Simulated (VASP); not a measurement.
A convergence study with VASP on Er (hcp): one setting is varied, all else stays as given below, so the limit is that of these other settings.

```
Er
1.0
    1.78000    -3.08305     0.00000
    1.78000     3.08305     0.00000
    0.00000     0.00000     5.59000
Er
2
Cartesian
  1.78000   1.02769   1.39750
  1.78000  -1.02769   4.19250
```

Computed with PBE GGA, VASP's PBE PAW potentials (set 64) (plane waves; VASP). The tightest run used: 550 eV cut-off, 17×17×10 Monkhorst-Pack mesh, first-order Methfessel-Paxton smearing of 0.10 eV, potentials Er_3.

The 4f electrons are frozen in the core of the lanthanide potential, so the 4f levels and their magnetism are missing.

The reference is 17×17×10 mesh, which took about 2 core-minutes. Costs are core time on shared hosts, one run each; read them as rough ratios.

Of the settings 1×1×1 mesh; 2×2×1 mesh; 3×3×2 mesh; 4×4×2 mesh; 5×5×3 mesh; 6×6×4 mesh; 7×7×4 mesh; 8×8×5 mesh; 9×9×6 mesh; 10×10×6 mesh; 11×11×7 mesh; 12×12×7 mesh; 13×13×8 mesh; 14×14×9 mesh; 15×15×9 mesh; 16×16×10 mesh; 17×17×10 mesh, which is the lowest that keeps the difference from the reference in E (eV/atom) within 0.002 from there on, and what does it cost?

11×11×7 mesh; its cost over the reference is about 1/2.
| setting | difference in E (eV/atom) | cost over the reference |
|---|---|---|
| 1×1×1 mesh | 1.4963 | about 1/10 |
| 2×2×1 mesh | 0.1440 | about 1/10 |
| 3×3×2 mesh | 0.0007 | about 1/10 |
| 4×4×2 mesh | 0.0122 | about 1/9 |
| 5×5×3 mesh | 0.0262 | about 1/7 |
| 6×6×4 mesh | 0.0083 | about 1/5 |
| 7×7×4 mesh | 0.0056 | about 1/6 |
| 8×8×5 mesh | 0.0013 | about 1/3 |
| 9×9×6 mesh | 0.0010 | about 1/4 |
| 10×10×6 mesh | 0.0028 | about 1/2 |
| 11×11×7 mesh | 0.0012 | about 1/2 |
| 12×12×7 mesh | 0.0016 | within a factor of 2 |
| 13×13×8 mesh | 0.0008 | about 1/2 |
| 14×14×9 mesh | 0.0001 | within a factor of 2 |
| 15×15×9 mesh | 0.0000 | within a factor of 2 |
| 16×16×10 mesh | 0.0003 | about 2 times |
| 17×17×10 mesh | 0.0000 | reference |

Left out are rungs that failed or repeat a setting and relaxations that didn't move; long series are thinned to 24 rows.

The compound is Er in the hcp structure. The cell was not relaxed at this level.
